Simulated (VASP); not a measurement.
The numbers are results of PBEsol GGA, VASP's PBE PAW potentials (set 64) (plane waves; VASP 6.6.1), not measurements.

VASP ran on this input.

### POSCAR
```
Na
2.0680660
 -0.9999997865   0.9999997865   0.9999997865
  0.9999997865  -0.9999997865   0.9999997865
  0.9999997865   0.9999997865  -0.9999997865
Na
1
direct
  0.0000000000   1.0000000000   1.0000000000
```

File KPOINTS:
```
k-points along high-symmetry lines
15
Line-mode
Reciprocal
  0.000000   0.000000   0.000000 ! GAMMA
  0.500000  -0.500000   0.500000 ! H

  0.500000  -0.500000   0.500000 ! H
  0.000000  -0.000000   0.500000 ! N

  0.000000  -0.000000   0.500000 ! N
  0.000000   0.000000   0.000000 ! GAMMA

  0.000000   0.000000   0.000000 ! GAMMA
  0.250000   0.250000   0.250000 ! P

  0.250000   0.250000   0.250000 ! P
  0.500000  -0.500000   0.500000 ! H

  0.250000   0.250000   0.250000 ! P
  0.000000  -0.000000   0.500000 ! N
```

**INCAR**
```
SYSTEM = Na
SIGMA = 0.05   ! width (eV)
NELM = 100   ! most electronic steps
LASPH = T   ! aspherical one-centre terms
LORBIT = 11
ICHARG = 11   ! fixed density
ALGO = Normal   ! blocked Davidson
GGA = PS   ! PBEsol
ISMEAR = 0   ! Gaussian
LCHARG = F
ENCUT = 400   ! plane-wave cut-off (eV)
LWAVE = F
LREAL = F   ! projection in real space or not
EDIFF = 1E-7   ! SCF stop (eV)
PREC = Accurate
```

POTCAR, in this order: Na_pv (PBE.64 set). Program: vasp_std. Read from the step before: CHGCAR.

Output

File OSZICAR:
```
       N       E                     dE             d eps       ncg     rms          rms(c)
DAV:   1     0.173292661680E+02    0.17329E+02   -0.36617E+03  1302   0.697E+02
DAV:   2    -0.118446139769E+01   -0.18514E+02   -0.18496E+02  1316   0.131E+02
DAV:   3    -0.152934760018E+01   -0.34489E+00   -0.34488E+00  1764   0.254E+01
DAV:   4    -0.153166030158E+01   -0.23127E-02   -0.23127E-02  1512   0.166E+00
DAV:   5    -0.153169642690E+01   -0.36125E-04   -0.36125E-04  1582   0.186E-01
DAV:   6    -0.153169731534E+01   -0.88844E-06   -0.88860E-06  1582   0.250E-02
DAV:   7    -0.153169734015E+01   -0.24813E-07   -0.24814E-07  1498   0.392E-03
   1 F= -.15316973E+01 E0= -.15313693E+01  d E =-.656015E-03
```

**OUTCAR**
```
 val. band max:        1.3640207528   @ k =   0.0714   0.0714   0.4286

 cond. band min:       1.3846876705   @ k =   0.1071  -0.1071   0.5000



 k-point     1 :       0.0000    0.0000    0.0000
  band No.  band energies     occupation
      1     -24.3057      2.00000
      2     -24.3057      2.00000
      3     -24.3057      2.00000
      4      -2.9370      2.00000
      5      12.4796      0.00000
      6      12.4796      0.00000
      7      12.4796      0.00000

 k-point     2 :       0.0357   -0.0357    0.0357
  band No.  band energies     occupation
      1     -24.3067      2.00000
      2     -24.3061      2.00000
      3     -24.3061      2.00000
      4      -2.8905      2.00000
      5      11.9608      0.00000
      6      11.9608      0.00000
      7      12.5257      0.00000

 k-point     3 :       0.0714   -0.0714    0.0714
  band No.  band energies     occupation
      1     -24.3087      2.00000
      2     -24.3073      2.00000
      3     -24.3073      2.00000
      4      -2.7513      2.00000
      5      11.0824      0.00000
      6      11.0824      0.00000
      7      11.4565      0.00000

 k-point     4 :       0.1071   -0.1071    0.1071
  band No.  band energies     occupation
      1     -24.3118      2.00000
      2     -24.3090      2.00000
      3     -24.3090      2.00000
      4      -2.5202      2.00000
      5      10.2045      0.00000
      6      10.2045      0.00000
      7      10.4344      0.00000

 k-point     5 :       0.1429   -0.1429    0.1429
  band No.  band energies     occupation
      1     -24.3158      2.00000
      2     -24.3113      2.00000
      3     -24.3113      2.00000
      4      -2.1985      2.00000
      5       9.3861      0.00000
      6       9.3862      0.00000
      7       9.4986      0.00000

 k-point     6 :       0.1786   -0.1786    0.1786
  band No.  band energies     occupation
      1     -24.3199      2.00000
      2     -24.3141      2.00000
...
```

The density is held fixed in this step, so its total energy and stress have no physical meaning. The occupations and the two band edges come from filling the k-points of the path alone, not a uniform mesh, so they don't give the true Fermi level. The small space between the edges is no gap: Na is a metal.

The compound is Na in the bcc structure. It was relaxed first, which changed the volume by -8 %.
